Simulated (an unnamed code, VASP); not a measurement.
**One calculation of CsBi3, two programs**

INCAR

```
PREC = Accurate
ENCUT = 520
EDIFF = 1E-6
ISMEAR = -1
SIGMA = 0.1
LREAL = False
LASPH = True
NELM = 80
ALGO = Normal
ISIF = 2
LWAVE = False
LCHARG = False
GGA = PE
NBANDS = 35
```

The input KPOINTS:

```
regular mesh
0
Gamma
  7 7 7
```

The input POSCAR:

```
CsBi3
1.0
    5.2594210000      0.0000000000      0.0000000000
    0.0000000000      5.2594210000      0.0000000000
    0.0000000000      0.0000000000      5.2594210000
Cs Bi
1 3
Direct
    0.0000000000      0.0000000000      0.0000000000
    0.0000000000      0.5000000000      0.5000000000
    0.5000000000      0.0000000000      0.5000000000
    0.5000000000      0.5000000000      0.0000000000
```

Input for the unnamed code:

```yaml
crystal:
  lattice:
    - [5.259421, 0.0, 0.0]
    - [0.0, 5.259421, 0.0]
    - [0.0, 0.0, 5.259421]
  atoms:
    - { symbol: Cs, position: [0.0, 0.0, 0.0] }
    - { symbol: Bi, position: [0.0, 0.5, 0.5] }
    - { symbol: Bi, position: [0.5, 0.0, 0.5] }
    - { symbol: Bi, position: [0.5, 0.5, 0.0] }
  symmetry: { tolerance: 0.0003 }
kpoints:
  mp_grid: { grid: [7, 7, 7], shift: [0, 0, 0] }
  band_path:
    path:
      - [0.0, 0.0, 0.0]
      - [0.0, 0.5, 0.0]
      - [0.5, 0.5, 0.0]
      - [0.0, 0.0, 0.0]
      - [0.5, 0.5, 0.5]
      - [0.0, 0.5, 0.0]
      - [0.5, 0.5, 0.5]
      - [0.5, 0.5, 0.0]
    npoints: 8
magnetization:
  spin_polarized: false
scf:
  occupations: { method: fermi_dirac }
  lower_state_search: "off"
  max_iter: 200
hamiltonian:
  pseudopotentials: { kind: paw }
  xc: pbe
basis:
  ecutwfc: 420
  fft_grid_basis: typed
output:
  forces: true
  stress: true
  eigenvalues: true
  bader: true
  populations: true
  elf: true
  write_potential: true
  volumetric_format: npy
  dos:
    e_range: [-12, 8]
    de: 0.05
    projected: { site_lists: { Bi: [Bi], Cs: [Cs] } }
checkpoint:
  read: saved_state
```

Alike in both runs: task single point; functional PBE; k mesh 7 × 7 × 7; no spin polarisation.

```csv
,VASP,unnamed code
version,VASP 6.6.1,unnamed code
potentials or method,"VASP PAW PBE potentials, release 64 (Cs_sv, Bi_d)",PAW plane waves
plane-wave cutoff (eV),520,420
occupations,"fermi-dirac, width 0.1 eV",fermi-dirac
valence electrons in the cell,54,54
```

|  | VASP | unnamed code | unnamed code less VASP |
| --- | --- | --- | --- |
| pressure (GPa) | -0.2 | -0.2 | 0.00 |

Caveats: spin-orbit coupling is left out, which moves the levels of the heavy elements.
